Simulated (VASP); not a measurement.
# Si25H6F4 in VASP: notebook, part 2 of 2

VASP 6.6.1. Earlier steps stand in the parts before.

**3. Single point, PBE**

The input, INCAR:

```
SYSTEM = Si25H6F4
PREC     = Accurate       ! precision mode
ENCUT    = 520            ! plane-wave cutoff, eV
EDIFF    = 1E-6           ! SCF threshold, eV
ISMEAR   = 0              ! smearing method
SIGMA    = 0.05           ! smearing width, eV
LREAL    = Auto         
LASPH    = .True.         ! aspherical terms in the spheres
NELM     = 120            ! most SCF steps
ALGO     = Normal         ! electronic algorithm
ISIF     = 2              ! what is computed and relaxed
LWAVE    = .False.        ! write WAVECAR
LCHARG   = .True.         ! write CHGCAR
GGA      = PE             ! functional
LELF     = .True.         ! ELF
LVHAR    = .True.       
NBANDS   = 90             ! bands
GGA_COMPAT= .False.      
NELMDL   = -8
```

The input, KPOINTS:

```
Automatic mesh
0
Gamma
  1 2 1
  0 0 0
```

The input, POSCAR:

```
Si25H6F4
1.0
   11.5187690000      0.0000000000      0.0000000000
    3.8395900000      6.6503650000      0.0000000000
    0.0000000000      0.0000000000     18.4187650000
H Si F
6 25 4
Direct
    0.1111111291      0.1666666416      0.0542925109
    0.4444444046      0.1666666416      0.0542925109
    0.7777778537      0.1666666416      0.0542925109
    0.1111111040      0.6666667168      0.0542925109
    0.4444443795      0.6666667168      0.0542925109
    0.7777778286      0.6666667168      0.0542925109
    0.1111111291      0.1666666416      0.1357310873
    0.4444444046      0.1666666416      0.1357310873
    0.7777778537      0.1666666416      0.1357310873
    0.1111111040      0.6666667168      0.1357310873
    0.4444443795      0.6666667168      0.1357310873
    0.7777778286      0.6666667168      0.1357310873
   -0.1066026819      0.3225257561      0.1811624178
    0.2188357406      0.3384829254      0.1786266343
    0.5547296818      0.3370390948      0.1748408756
   -0.1144045419      0.8389865819      0.1776353083
    0.2265424335      0.8244505377      0.1803190388
    0.5598821218      0.8213559707      0.1817207071
   -0.1426685736      0.4732810906      0.3168123921
    0.1832111451      0.4289403664      0.3025690919
    0.5318552039      0.4180990066      0.2976721295
   -0.1437307099      0.9227370227      0.3016214714
    0.1944965486      0.9616980421      0.3106131709
    0.5210936588      0.9730243378      0.3353762861
   -0.0433072773      0.1313151985      0.3003618321
    0.2973613156      0.1233209004      0.3662319922
    0.6500889918      0.1140041186      0.3679202161
   -0.0241343469      0.6150969157      0.3675187777
    0.2932350272      0.6187224310      0.3023462757
    0.6222405825      0.6416050848      0.2985734928
    0.3078369407      0.7889278258      0.5181498868
    0.1707591329      0.9830882967      0.4988207407
    0.3193740772      0.6044308846      0.4738566348
    0.4342952921      0.8095330106      0.4998716255
    0.3089312994      0.7479706753      0.6020243485
```

Potentials or basis: VASP PAW PBE potentials, release 64 (H, Si, F).

Launch:

```bash
$ cat potpaw_PBE.64/H/POTCAR potpaw_PBE.64/Si/POTCAR potpaw_PBE.64/F/POTCAR > POTCAR
$ mpirun -np 1 vasp_std > vasp.out
```

OUTCAR:

```text
SYSTEM = Si25H6F4
   PREC = Accurate
   ENCUT = 520
   EDIFF = 1E-6
   ISMEAR = 0
   LREAL = Auto
   LASPH = .True.
   NELM = 120
   ISIF = 2
   GGA = PE
   NELMDL = -8

 ion  position               nearest neighbor table
   1  0.111  0.167  0.054-   7 1.50
   2  0.444  0.167  0.054-   8 1.50
   3  0.778  0.167  0.054-   9 1.50
   4  0.111  0.667  0.054-  10 1.50
   5  0.444  0.667  0.054-  11 1.50
   6  0.778  0.667  0.054-  12 1.50
   7  0.111  0.167  0.136-   1 1.50  13 2.33  14 2.35  17 2.42
[... 437 lines left out ...]
  Total        6.9043088     -6.2188321      3.4434455     -0.2512462     -0.4442816     -0.6283366
  in kB        7.8400482     -7.0616690      3.9101349     -0.2852976     -0.5044950     -0.7134950
  external PRESSURE =       1.5628380 kB  Pullay stress =       0.0000000 kB

 VOLUME and BASIS-vectors are now :
 -----------------------------------------------------------------------------
  energy-cutoff  :      520.00
  volume of cell :     1410.95
      direct lattice vectors                 reciprocal lattice vectors
    11.518769000  0.000000000  0.000000000     0.086814832 -0.050122567  0.000000000
     3.839590000  6.650365000  0.000000000     0.000000000  0.150367687  0.000000000
     0.000000000  0.000000000 18.418765000     0.000000000  0.000000000  0.054292457

 POSITION                                       TOTAL-FORCE (eV/Angst)
 -----------------------------------------------------------------------------------
      1.91979      1.10839      1.00000         0.057565     -0.102065     -0.082031
      5.75938      1.10839      1.00000        -0.066544     -0.193539     -0.029245
      9.59898      1.10839      1.00000         0.077546      0.219421     -0.135323
      3.83959      4.43358      1.00000         0.025626      0.267282     -0.106924
      7.67918      4.43358      1.00000        -0.000942      0.257149     -0.138994
     11.51877      4.43358      1.00000         0.083402     -0.170460     -0.095394
[... 27 lines left out ...]
      8.11082      5.38369      9.20702         0.182007      0.061295      0.018633
      6.43041      4.97428     11.08854        -0.053438     -0.091262      0.305176
 -----------------------------------------------------------------------------------
    total drift:                               -0.003502      0.003821      0.004052

  FREE ENERGIE OF THE ION-ELECTRON SYSTEM (eV)
  ---------------------------------------------------
  free  energy   TOTEN  =      -169.4458173626 eV

  energy  without entropy=     -169.4458173626  energy(sigma->0) =     -169.44581736
```

OSZICAR:

```text
N       E                     dE             d eps       ncg     rms          rms(c)
DAV:   1     0.821220187088E+03    0.82122E+03   -0.46601E+04   368   0.112E+03
DAV:   2    -0.482500541216E+02   -0.86947E+03   -0.83023E+03   480   0.219E+02
DAV:   3    -0.171796304145E+03   -0.12355E+03   -0.12214E+03   424   0.859E+01
[... 21 lines left out ...]
DAV:  25    -0.169445807390E+03   -0.26364E-04   -0.16097E-06   304   0.336E-03    0.912E-04
DAV:  26    -0.169445812293E+03   -0.49026E-05   -0.36289E-07   288   0.201E-03    0.559E-04
DAV:  27    -0.169445815486E+03   -0.31938E-05   -0.25759E-07   272   0.149E-03    0.571E-04
DAV:  28    -0.169445816775E+03   -0.12889E-05   -0.76935E-08   280   0.887E-04    0.339E-04
DAV:  29    -0.169445817363E+03   -0.58741E-06   -0.54632E-08   256   0.766E-04
   1 F= -.16944582E+03 E0= -.16944582E+03  d E =-.311776E-14
```

Wall time 28 min (1 thread of Oxide Virtual Turin-like, shared host); peak memory 1.4 GiB.

What came out:

* Free energy: -169.4458 eV
* Largest force: 0.982 eV/Å
* Band gap on the k mesh: 0.67 eV (least direct gap 0.72 eV)

Forces on the atoms (eV/Å):
```
H    0.058 -0.102 -0.082
H   -0.067 -0.194 -0.029
H    0.078  0.219 -0.135
H    0.026  0.267 -0.107
H   -0.001  0.257 -0.139
H    0.083 -0.170 -0.095
Si   0.146 -0.210  0.287
Si  -0.117 -0.061  0.973
Si  -0.124  0.042 -0.435
Si  -0.310  0.117 -0.177
Si   0.121 -0.109 -0.633
Si   0.129 -0.222  0.346
Si   0.004 -0.001 -0.010
Si  -0.009  0.000 -0.019
Si   0.000 -0.003 -0.007
Si  -0.003  0.001 -0.005
Si   0.000  0.001  0.010
Si  -0.002 -0.001 -0.014
Si  -0.003  0.016  0.002
Si   0.010  0.030 -0.026
Si   0.003  0.015 -0.014
Si   0.005  0.012 -0.004
Si   0.014  0.035  0.007
Si  -0.011  0.021  0.004
Si  -0.003  0.023  0.000
Si   0.029  0.066 -0.022
Si   0.014  0.030  0.003
Si   0.010  0.022 -0.012
Si   0.001  0.028 -0.060
Si   0.015  0.026 -0.009
Si  -0.003 -0.096  0.074
F   -0.105  0.166  0.039
F   -0.115 -0.197 -0.034
F    0.182  0.061  0.019
F   -0.053 -0.091  0.305
```

Levels at points of the mesh, in eV from the valence-band top:
```tsv
k point	band 63	band 64	band 65	band 66	band 67	band 68	band 69	band 70	band 71	band 72
(0.00, 0.00, 0.00)	-0.72	-0.52	-0.29	-0.20	-0.05	0.67	0.92	1.26	1.55	1.70
(0.00, 0.50, 0.00)	-0.87	-0.77	-0.55	-0.32	0.00	0.72	1.04	1.19	1.60	1.87
```

Caveat: the k points lie up to 0.57 Å⁻¹ apart; there is no dipole correction, which matters where the two faces differ.

**4. Single point, PBE**

The input, INCAR:

```
SYSTEM = Si25H6F4
PREC     = Accurate       ! precision mode
ENCUT    = 520            ! plane-wave cutoff, eV
EDIFF    = 1E-6           ! SCF threshold, eV
ISMEAR   = 0              ! smearing method
SIGMA    = 0.05           ! smearing width, eV
LREAL    = Auto         
LASPH    = .TRUE.         ! aspherical terms in the spheres
NELM     = 120            ! most SCF steps
ALGO     = Normal         ! electronic algorithm
ISIF     = 2              ! what is computed and relaxed
LWAVE    = .FALSE.        ! write WAVECAR
LCHARG   = .FALSE.        ! write CHGCAR
GGA      = PE             ! functional
NBANDS   = 90             ! bands
GGA_COMPAT= .FALSE.      
NELMDL   = -8
```

The input, KPOINTS:

```
Automatic mesh
0
G
  1 2 1
  0 0 0
```

The input, POSCAR:

```
Si25H6F4
1.0
   11.5187690000      0.0000000000      0.0000000000
    3.8395900000      6.6503650000      0.0000000000
    0.0000000000      0.0000000000     18.4187650000
H Si F
6 25 4
Direct
    0.1111111291      0.1666666416      0.0542925109
    0.4444444046      0.1666666416      0.0542925109
    0.7777778537      0.1666666416      0.0542925109
    0.1111111040      0.6666667168      0.0542925109
    0.4444443795      0.6666667168      0.0542925109
    0.7777778286      0.6666667168      0.0542925109
    0.1111111291      0.1666666416      0.1357311416
    0.4444444046      0.1666666416      0.1357311416
    0.7777778537      0.1666666416      0.1357311416
    0.1111111040      0.6666667168      0.1357311416
    0.4444443795      0.6666667168      0.1357311416
    0.7777778286      0.6666667168      0.1357311416
   -0.1062562662      0.3226564256      0.1817829263
    0.2208987238      0.3375935005      0.1831562540
    0.5530048831      0.3360847111      0.1755213772
   -0.1139229140      0.8372296859      0.1774800319
    0.2231794523      0.8348137283      0.1717409392
    0.5603416130      0.8198925924      0.1845496699
   -0.1340976882      0.4444410194      0.3136110374
    0.1903492189      0.3877651828      0.3151473511
    0.5371876991      0.3917905258      0.3008474781
   -0.1377581691      0.8999082005      0.3022969238
    0.2003446589      0.9089421408      0.2950355249
    0.5305685508      0.9412448790      0.3267190824
   -0.0369705799      0.1031450153      0.3014923096
    0.3082059794      0.0547416570      0.3617236009
    0.6556647471      0.0835733076      0.3671814587
   -0.0243171168      0.5931975162      0.3701720501
    0.3042007412      0.5727374362      0.3300284791
    0.6313376470      0.6075212413      0.3013127102
    0.3063924133      0.8605396847      0.4714587542
    0.1433905357      1.0109942838      0.4615206828
    0.3173891672      0.6468150244      0.4371870752
    0.4739752231      0.7738065505      0.4701237026
    0.2986846631      0.8453314968      0.5579723722
```

Launch:

```bash
$ cat potpaw_PBE.64/H/POTCAR potpaw_PBE.64/Si/POTCAR potpaw_PBE.64/F/POTCAR > POTCAR
$ mpirun -np 1 vasp_std > vasp.out
```

Run time: 30 min. Hardware: 1 thread of Oxide Virtual Turin-like, shared host; peak memory 1.4 GiB.

It converged, with:

```
Free energy            : -168.9791 eV
Largest force          : 1.850 eV/Å
Band gap on the k mesh : 0.78 eV (least direct gap 0.84 eV)
```

Forces in eV/Å, atoms in the order of the input:
```
H    0.102  0.263 -0.090
H   -0.105 -0.201 -0.028
H    0.033  0.219 -0.097
H   -0.035 -0.016 -0.065
H    0.125  0.140 -0.117
H   -0.019 -0.111 -0.077
Si   0.323  0.235 -0.207
Si  -0.261 -0.168  0.914
Si  -0.176  0.038 -0.164
Si  -0.169  0.025  0.158
Si   0.145 -0.077 -0.509
Si   0.024 -0.344  0.359
Si  -0.009  0.065 -0.089
Si  -0.004 -0.016 -0.015
Si   0.005  0.005 -0.006
Si   0.011  0.011 -0.026
Si   0.002  0.007 -0.025
Si   0.002 -0.001 -0.021
Si  -0.010  0.007 -0.024
Si  -0.015  0.007  0.032
Si   0.017 -0.007 -0.007
Si  -0.007 -0.011  0.028
Si  -0.020  0.006 -0.003
Si   0.020 -0.007  0.026
Si   0.002 -0.063  0.064
Si   0.105 -0.018 -0.049
Si  -0.005  0.015 -0.012
Si   0.000  0.000  0.000
Si   0.064  0.053  0.096
Si   0.022 -0.005 -0.061
Si   1.604  0.786 -0.481
F   -0.657 -0.074  0.145
F   -0.346 -0.545 -0.086
F   -0.761 -0.082  0.232
F   -0.007 -0.135  0.203
```

Levels at points of the mesh, in eV from the valence-band top:
```tsv
k point	band 65	band 66	band 67	band 68	band 69	band 70
(0.00, 0.00, 0.00)	-0.28	-0.11	-0.06	0.78	0.98	1.20
(0.00, 0.50, 0.00)	-0.69	-0.16	0.00	0.84	1.07	1.34
```

Caveat: the k points lie up to 0.57 Å⁻¹ apart; there is no dipole correction, which matters where the two faces differ.

**5. Overview**

```csv
cell,gap on the mesh (eV),largest force (eV/Å)
"as given, atomic positions A",0.74,1.04
"as given, atomic positions B",0.67,0.98
"as given, atomic positions C",0.78,1.85
```

Alike in all rows: task single point; level PBE; potentials or basis VASP PAW PBE potentials, release 64 (H, Si, F); no spin polarisation; k mesh 1 × 2 × 1; cutoff (eV) 520; smearing gaussian 0.05 eV.

Caveats: all runs use coarse meshes; there is no dipole correction, which matters where the two faces differ.

Total energies depend on the potentials used, so only differences within one code and one set of settings carry meaning.
